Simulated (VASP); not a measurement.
# NbSeS in VASP: a series of runs

One slab, NbSeS, is run at these levels: PBE+D3(BJ); tasks: single point.

All numbers are computed with VASP 6.6.1; they aren't measurements. Logs are shortened: lines on timing, memory, paths and dates and some standing lists are left out, and cuts for length are marked.

### Step 1. Starting point

The cell holds a slab with vacuum, 3 atoms: a = 3.373 Å, b = 3.373 Å, c = 32.000 Å, α = 90.00°, β = 90.00°, γ = 120.00°.

The cell was built by a generator and needn't be a form met in nature.

### Step 2. Single point, PBE+D3(BJ) (the lower layer alone in the bilayer's cell)

Contents of INCAR:

```
SYSTEM = NbSeS
PREC = Accurate ; ENCUT = 520
EDIFF = 1E-7 ; ISMEAR = 0
SIGMA = 0.1 ; LREAL = .FALSE.
LASPH = .TRUE. ; NELM = 100
ALGO = Normal ; ISIF = 2
LWAVE = .FALSE. ; LCHARG = .TRUE.
LDIPOL = .TRUE. ; IDIPOL = 3
DIPOL = 0.5 0.5 0.257 ; GGA = PE
IVDW = 12 ; LELF = .TRUE.
LVHAR = .TRUE. ; LVACPOTAV = .TRUE.
NBANDS = 20
```

Contents of KPOINTS:

```
Automatic mesh
0
G
  12 12 1
  0 0 0
```

Contents of POSCAR:

```
NbSeS
1.0
    3.3773691823      0.0000000000      0.0000000000
   -1.6886845911      2.9248875098      0.0000000000
    0.0000000000      0.0000000000     23.9854218365
Nb S Se
1 1 1
Direct
    0.0000000000      0.0000000000      0.2599462317
    0.3333333333      0.6666666667      0.3228090367
    0.3333333333      0.6666666667      0.1876139611
```

Potentials or basis: VASP PAW PBE potentials, release 64 (Nb_sv, S, Se).

Started as:

```
cat potpaw_PBE.64/Nb_sv/POTCAR potpaw_PBE.64/S/POTCAR potpaw_PBE.64/Se/POTCAR > POTCAR
mpirun -np 1 vasp_std > vasp.out
```

OUTCAR:

```text
SYSTEM = NbSeS
   PREC = Accurate
   ENCUT = 520
   EDIFF = 1E-7
   ISMEAR = 0
   LREAL = .FALSE.
   LASPH = .TRUE.
   NELM = 100
   ISIF = 2
   GGA = PE
   IVDW = 12
 IVDW          = 12

 ion  position               nearest neighbor table
   1  0.000  0.000  0.260-   2 2.46   2 2.46   2 2.46   3 2.61   3 2.61   3 2.61
   2  0.333  0.667  0.323-   1 2.46   1 2.46   1 2.46
   3  0.333  0.667  0.188-   1 2.61   1 2.61   1 2.61

  LATTYP: Found a hexagonal cell.
 ALAT       =     3.3773691823
 C/A-ratio  =     7.1018063297

  Lattice vectors:

 A1 = (   3.3773691823,   0.0000000000,   0.0000000000)
 A2 = (  -1.6886845911,   2.9248875098,   0.0000000000)
 A3 = (   0.0000000000,   0.0000000000,  23.9854218365)

Analysis of symmetry for initial positions (statically):
=====================================================================
 Subroutine PRICEL returns:
 Original cell was already a primitive cell.

 Routine SETGRP: Setting up the symmetry group for a
 hexagonal supercell.

 Subroutine GETGRP returns: Found  6 space group operations
 (whereof  6 operations were pure point group operations)
 out of a pool of 24 trial point group operations.

The static configuration has the point symmetry C_3v.

Analysis of symmetry for dynamics (positions and initial velocities):
=====================================================================
 Subroutine PRICEL returns:
 Original cell was already a primitive cell.

 Routine SETGRP: Setting up the symmetry group for a
 hexagonal supercell.

 Subroutine GETGRP returns: Found  6 space group operations
 (whereof  6 operations were pure point group operations)
 out of a pool of 24 trial point group operations.

The dynamic configuration has the point symmetry C_3v.

 Subroutine INISYM returns: Found  6 space group operations
 (whereof  6 operations are pure point group operations),
 and found     1 'primitive' translations

----------------------------------------------------------------------------------------

                                     Primitive cell

  volume of cell :     236.9382

  direct lattice vectors                    reciprocal lattice vectors
     3.377369182  0.000000000  0.000000000     0.296088448  0.170946745  0.000000000
    -1.688684591  2.924887510  0.000000000     0.000000000  0.341893490  0.000000000
     0.000000000  0.000000000 23.985421836     0.000000000  0.000000000  0.041691991

  length of vectors
     3.377369182  3.377369182 23.985421836     0.341893490  0.341893490  0.041691991

  position of ions in fractional coordinates (direct lattice)
     0.000000000  0.000000000  0.259946232
     0.333333333  0.666666667  0.322809037
     0.333333333  0.666666667  0.187613961

  ion indices of the primitive-cell ions
   primitive index   ion index
                 1           1
                 2           2
                 3           3

----------------------------------------------------------------------------------------

 KPOINTS: Automatic mesh

Automatic generation of k-mesh.
 Grid dimensions read from file:
 generate k-points for:   12   12    1

 Generating k-lattice:

  Cartesian coordinates                     Fractional coordinates (reciprocal lattice)
     0.024674037  0.014245562  0.000000000     0.083333333  0.000000000  0.000000000
     0.000000000  0.028491124  0.000000000     0.000000000  0.083333333  0.000000000
     0.000000000  0.000000000  0.041691991     0.000000000  0.000000000  1.000000000

  Length of vectors
     0.028491124  0.028491124  0.041691991

  Shift w.r.t. Gamma in fractional coordinates (k-lattice)
     0.000000000  0.000000000  0.000000000

 Subroutine IBZKPT returns following result:
 ===========================================

 Found     19 irreducible k-points:

 Following reciprocal coordinates:
            Coordinates               Weight
  0.000000  0.000000  0.000000      1.000000
  0.083333  0.000000  0.000000      6.000000
  0.166667 -0.000000  0.000000      6.000000
  0.250000 -0.000000  0.000000      6.000000
  0.333333 -0.000000  0.000000      6.000000
  0.416667  0.000000  0.000000      6.000000
[... 11 lines left out ...]
  0.333333  0.250000  0.000000     12.000000
  0.333333  0.333333  0.000000      2.000000
   k-points           NKPTS =     19   k-points in BZ     NKDIM =     19   number of bands    NBANDS=     20
   number of dos      NEDOS =    301   number of ions     NIONS =      3
   total plane-waves  NPLWV = 141120
   dimension x,y,z NGX =    28 NGY =   28 NGZ =  180
   dimension x,y,z NGXF=    56 NGYF=   56 NGZF=  360
   ions per type =               1   1   1
   NGX,Y,Z   is equivalent  to a cutoff of  13.78, 13.78, 12.48 a.u.
   NGXF,Y,Z  is equivalent  to a cutoff of  27.57, 27.57, 24.95 a.u.
 SYSTEM =  NbSeS
   PREC   = accura    normal or accurate (medium, high low for compatibility)
   ISTART =      0    job   : 0-new  1-cont  2-samecut
   ICHARG =      2    charge: 1-file 2-atom 10-const
   ISPIN  =      1    spin polarized calculation?
   LNONCOLLINEAR =      F non collinear calculations
   LSORBIT =      F    spin-orbit coupling
   LASPH  =      T    aspherical Exc in radial PAW
   ENCUT  =  520.0 eV  38.22 Ry    6.18 a.u.   6.28  6.28 44.60*2*pi/ulx,y,z
   NELM   =    100;   NELMIN=  2; NELMDL= -5     # of ELM steps
   EDIFF  = 0.1E-06   stopping-criterion for ELM
   LREAL  =      F    real-space projection
   EDIFFG = 0.1E-05   stopping-criterion for IOM
   NSW    =      0    number of steps for IOM
   IBRION =     -1    ionic relax: 0-MD 1-quasi-New 2-CG
   NFREE  =      0    steps in history (QN), initial steepest desc. (CG)
   ISIF   =      2    stress and relaxation
   ISYM   =      2    0-nonsym 1-usesym 2-fastsym
   POTIM  = 0.5000    time-step for ionic-motion
   TEBEG  =    0.0;   TEEND  =   0.0 temperature during run
   PSTRESS=    0.0 pullay stress
   NELECT =      25.0000    total number of electrons
   NUPDOWN=      -1.0000    fix difference up-down
   EMIN   =  10.00;   EMAX   =-10.00  energy-range for DOS
   EFERMI =   0.00;   METHOD = LEGACY
   ISMEAR =     0;   SIGMA  =   0.10  broadening in eV -4-tet -1-fermi 0-gaus
   EFERMI_NEDOS =   21; number of points for ismear=-14 and -15
   IALGO  =     38    algorithm
   IMIX   =      4    mixing-type and parameters
     AMIX     =   0.40;   BMIX     =  1.00
     AMIX_MAG =   1.60;   BMIX_MAG =  1.00
  volume/ion in A,a.u.               =      78.98       532.98
  Fermi-wavevector in a.u.,A,eV,Ry     =   0.773588  1.461870  8.142252  0.598439
  Thomas-Fermi vector in A             =   1.875464
   LORBIT       =      0    0 simple, 1 ext, 2 COOP (PROOUT), +10 PAW based schemes
   GGA     = PE    functional components
   LHFCALC =     F    Hartree Fock is set to
   AEXX    =    0.0000 exact exchange contribution
   IVDW    =    12    specifies the selected vdW correction
   LEPSILON=     F    determine dielectric tensor
   LRPA    =     F    only Hartree local field effects (RPA)
 non-spin polarized calculation
 Gauss-broadening in eV      SIGMA  =   0.10
  energy-cutoff  :      520.00
  volume of cell :      236.94
 maximum number of plane-waves:      6425
 NGX is ok and might be reduce to    28
   NGX = 13   NGY = 13   NGZ = 89

 dipolmoment           0.000000      0.000000     -0.000006 electrons x Angstroem

 number of electron      25.0000000 magnetization

 dipolmoment           0.000000      0.000000      0.012340 electrons x Angstroem

 Free energy of the ion-electron system (eV)
  ---------------------------------------------------
  ext. energy  EPLUGINS =         0.00000000
  ---------------------------------------------------
  free energy    TOTEN  =       -20.72066943 eV

  energy without entropy =      -20.70572821  energy(sigma->0) =      -20.71319882

 E-fermi :  -2.6742     XC(G=0):  -3.1374

 val. band max:       -2.7013165930   @ k =   0.4167   0.0833   0.0000
 cond. band min:      -2.6233622930   @ k =   0.3333   0.1667   0.0000
 fundamental gap:      0.0779542999
 Fermi energy:        -2.6741852314

 k-point     1 :       0.0000    0.0000    0.0000
  band No.  band energies     occupation
      1     -57.6491      2.00000
      2     -33.7440      2.00000
      3     -33.5877      2.00000
      4     -33.5877      2.00000
      5     -16.3145      2.00000
      6     -15.1683      2.00000
[... 12 lines left out ...]
     19       2.7556      0.00000
     20       2.9360      0.00000

 k-point     2 :       0.0833    0.0000    0.0000
  band No.  band energies     occupation
      1     -57.6471      2.00000
      2     -33.7392      2.00000
      3     -33.6103      2.00000
      4     -33.5927      2.00000
      5     -16.2288      2.00000
      6     -15.1356      2.00000
[... 12 lines left out ...]
     19       2.9236      0.00000
     20       3.1642      0.00000

 k-point     3 :       0.1667   -0.0000    0.0000
  band No.  band energies     occupation
      1     -57.6417      2.00000
      2     -33.7262      2.00000
      3     -33.6715      2.00000
      4     -33.6064      2.00000
      5     -15.9863      2.00000
      6     -15.0433      2.00000
[... 12 lines left out ...]
     19       3.3056      0.00000
     20       3.6743      0.00000

 k-point     4 :       0.2500   -0.0000    0.0000
  band No.  band energies     occupation
      1     -57.6342      2.00000
      2     -33.7546      2.00000
      3     -33.7078      2.00000
      4     -33.6252      2.00000
      5     -15.6313      2.00000
      6     -14.9097      2.00000
[... 314 lines left out ...]
 k-point    18 :       0.3333    0.2500    0.0000
  band No.  band energies     occupation
      1     -57.6164      2.00000
      2     -33.8607      2.00000
      3     -33.7566      2.00000
      4     -33.6654      2.00000
      5     -14.6699      2.00000
      6     -14.5053      2.00000
[... 12 lines left out ...]
     19       5.2044      0.00000
     20       6.2115      0.00000

 k-point    19 :       0.3333    0.3333    0.0000
  band No.  band energies     occupation
      1     -57.6154      2.00000
      2     -33.8387      2.00000
      3     -33.7923      2.00000
      4     -33.6630      2.00000
      5     -14.6186      2.00000
      6     -14.4685      2.00000
[... 12 lines left out ...]
     19       4.6659      0.00000
     20       6.5514      0.00000

------------------------ aborting loop because EDIFF is reached ----------------------------------------

 Edisp (eV)   -0.96193

 E8    (eV) :    -0.4377

  FORCE on cell =-STRESS in cart. coord.  units (eV):
  Direction    XX          YY          ZZ          XY          YZ          ZX
  --------------------------------------------------------------------------------------
  -------------------------------------------------------------------------------------
  Total      -0.07999    -0.07999    -0.04524    -0.00000     0.00000     0.00000
  in kB      -0.54093    -0.54093    -0.30591    -0.00000     0.00000     0.00000
  external pressure =       -0.46 kB  Pullay stress =        0.00 kB

 VOLUME and BASIS-vectors are now :
 -----------------------------------------------------------------------------
  energy-cutoff  :      520.00
  volume of cell :      236.94
      direct lattice vectors                 reciprocal lattice vectors
     3.377369182  0.000000000  0.000000000     0.296088448  0.170946745  0.000000000
    -1.688684591  2.924887510  0.000000000     0.000000000  0.341893490  0.000000000
     0.000000000  0.000000000 23.985421836     0.000000000  0.000000000  0.041691991

 POSITION                                       TOTAL-FORCE (eV/Angst)
 -----------------------------------------------------------------------------------
      0.00000      0.00000      6.23492        -0.000000      0.000000      0.017091
     -0.00000      1.94993      7.74271         0.000000      0.000000     -0.016375
     -0.00000      1.94993      4.50000         0.000000     -0.000000     -0.000716
 -----------------------------------------------------------------------------------
    total drift:                                0.000000     -0.000000     -0.000070

  FREE ENERGIE OF THE ION-ELECTRON SYSTEM (eV)
  ---------------------------------------------------
  free  energy   TOTEN  =       -21.6825985010 eV

  energy  without entropy=      -21.6676572861  energy(sigma->0) =      -21.67512789

 vacuum level on the upper side and lower side of the slab         3.144         2.919
```

It took 4.5 min on 1 thread of Intel Xeon Platinum 8488C (Sapphire Rapids), shared host; peak memory 0.42 GiB.

What came out:

```yaml
Free_energy: -21.6826 eV
Largest_force: 0.017 eV/Å
Band_gap_on_the_k_mesh: none (metal or under the smearing width)
Dispersion_energy_per_atom: -0.321 eV
Work_function_of_the_upper_face: 5.82 eV
Work_function_of_the_lower_face: 5.59 eV
```

Forces on the atoms (eV/Å):
```
Nb   0.000  0.000  0.017
S    0.000  0.000 -0.016
Se   0.000  0.000 -0.001
```

Levels at points of the mesh, in eV from the Fermi level:
```
           k point  band 10  band 11  band 12  band 13  band 14  band 15
(0.00, 0.00, 0.00)    -1.52    -0.84    -0.84     0.78     3.02     3.02
(0.50, 0.00, 0.00)    -2.71    -1.48    -0.76    -0.17     2.81     3.17
```

### Step 3. Single point, PBE+D3(BJ)

Contents of INCAR:

```
PREC     = Accurate       # precision mode
ENCUT    = 520            # plane-wave cutoff, eV
EDIFF    = 1E-6           # SCF threshold, eV
ISMEAR   = 0              # smearing method
SIGMA    = 0.1            # smearing width, eV
LREAL    = False          # projectors in reciprocal space
LASPH    = True           # aspherical terms in the spheres
NELM     = 60             # most SCF steps
ALGO     = Fast           # electronic algorithm
ISIF     = 2              # what is computed and relaxed
LWAVE    = False          # write WAVECAR
LCHARG   = False          # write CHGCAR
LDIPOL   = True         
IDIPOL   = 3            
DIPOL    = 0.5 0.5 0.500
GGA      = PE             # functional
IVDW     = 12             # dispersion correction
NBANDS   = 20             # bands
```

Contents of KPOINTS:

```
regular mesh
0
Gamma
  6 6 1
```

Contents of POSCAR:

```
NbSeS
1.0
    3.3726766890      0.0000000000      0.0000000000
   -1.6863383445      2.9208236914      0.0000000000
    0.0000000000      0.0000000000     32.0000000000
Nb S Se
1 1 1
Direct
    0.0000000000      0.0000000000      0.5023334780
    0.3333333333      0.6666666667      0.5496374214
    0.3333333333      0.6666666667      0.4480291006
```

Potentials or basis: VASP PAW PBE potentials, release 64 (Nb_sv, S, Se).

Started as:

```
cat potpaw_PBE.64/Nb_sv/POTCAR potpaw_PBE.64/S/POTCAR potpaw_PBE.64/Se/POTCAR > POTCAR
mpirun -np 1 vasp_std > vasp.out
```

OUTCAR:

```text
PREC = Accurate
   ENCUT = 520
   EDIFF = 1E-6
   ISMEAR = 0
   LREAL = False
   LASPH = True
   NELM = 60
   ISIF = 2
   GGA = PE
   IVDW = 12
 IVDW          = 12

 ion  position               nearest neighbor table
   1  0.000  0.000  0.502-   2 2.47   2 2.47   2 2.47   3 2.61   3 2.61   3 2.61
   2  0.333  0.667  0.550-   1 2.47   1 2.47   1 2.47
   3  0.333  0.667  0.448-   1 2.61   1 2.61   1 2.61

  LATTYP: Found a hexagonal cell.
 ALAT       =     3.3726766890
 C/A-ratio  =     9.4880129199

  Lattice vectors:

 A1 = (   3.3726766890,   0.0000000000,   0.0000000000)
[... 344 lines left out ...]
  --------------------------------------------------------------------------------------
  -------------------------------------------------------------------------------------
  Total      -0.06517    -0.06517    -0.07118    -0.00000     0.00000    -0.00000
  in kB      -0.33123    -0.33123    -0.36177    -0.00000     0.00000    -0.00000
  external pressure =       -0.34 kB  Pullay stress =        0.00 kB

 VOLUME and BASIS-vectors are now :
 -----------------------------------------------------------------------------
  energy-cutoff  :      520.00
  volume of cell :      315.23
      direct lattice vectors                 reciprocal lattice vectors
     3.372676689  0.000000000  0.000000000     0.296500404  0.171184588  0.000000000
    -1.686338344  2.920823691  0.000000000     0.000000000  0.342369176  0.000000000
     0.000000000  0.000000000 32.000000000     0.000000000  0.000000000  0.031250000

 POSITION                                       TOTAL-FORCE (eV/Angst)
 -----------------------------------------------------------------------------------
      0.00000      0.00000     16.07467         0.000000     -0.000000      0.025680
     -0.00000      1.94722     17.58840        -0.000000      0.000000     -0.028970
     -0.00000      1.94722     14.33693         0.000000      0.000000      0.003289
 -----------------------------------------------------------------------------------
    total drift:                                0.000000     -0.000000      0.000031

  FREE ENERGIE OF THE ION-ELECTRON SYSTEM (eV)
  ---------------------------------------------------
  free  energy   TOTEN  =       -21.6830264995 eV

  energy  without entropy=      -21.6635266830  energy(sigma->0) =      -21.67327659

 vacuum level on the upper side and lower side of the slab         2.399         2.142
```

OSZICAR:

```text
N       E                     dE             d eps       ncg     rms          rms(c)
DAV:   1     0.168975567221E+03    0.16898E+03   -0.10661E+04   368   0.892E+02
DAV:   2     0.620932384223E+00   -0.16835E+03   -0.16284E+03   392   0.239E+02
DAV:   3    -0.217249861717E+02   -0.22346E+02   -0.22229E+02   532   0.757E+01
[... 16 lines left out ...]
RMM:  20    -0.207196174305E+02   -0.33131E-04   -0.35462E-05   403   0.212E-02    0.387E-03
RMM:  21    -0.207196282115E+02   -0.10781E-04   -0.11811E-05   366   0.154E-02    0.338E-03
RMM:  22    -0.207196338866E+02   -0.56750E-05   -0.77051E-06   333   0.122E-02    0.243E-03
RMM:  23    -0.207196367524E+02   -0.28658E-05   -0.41945E-06   316   0.106E-02    0.126E-03
RMM:  24    -0.207196373558E+02   -0.60342E-06   -0.21966E-06   296   0.901E-03
   1 F= -.21683026E+02 E0= -.21673277E+02  d E =-.194998E-01
```

stdout:

```text
POSCAR found type information on POSCAR NbS Se
 POSCAR found :  3 types and       3 ions
 scaLAPACK will be used
 LDA part: xc-table for (Slater+PW92), standard interpolation
 POSCAR, INCAR and KPOINTS ok, starting setup
 FFT: planning ... GRIDC
 FFT: planning ... GRID_SOFT
 FFT: planning ... GRID
 WAVECAR not read
 entering main loop
```

Wall time 3.6 min (1 thread of Intel Xeon Platinum 8488C (Sapphire Rapids), shared host); peak memory 0.48 GiB.

Results:

```
Free energy                : -21.6830 eV
Largest force              : 0.029 eV/Å
Band gap on the k mesh     : none (metal or under the smearing width)
Dispersion energy per atom : -0.321 eV
```

Forces on the atoms (eV/Å):
```
Nb   0.000  0.000  0.026
S    0.000  0.000 -0.029
Se   0.000  0.000  0.003
```

(Continued in part 2 of 2.)
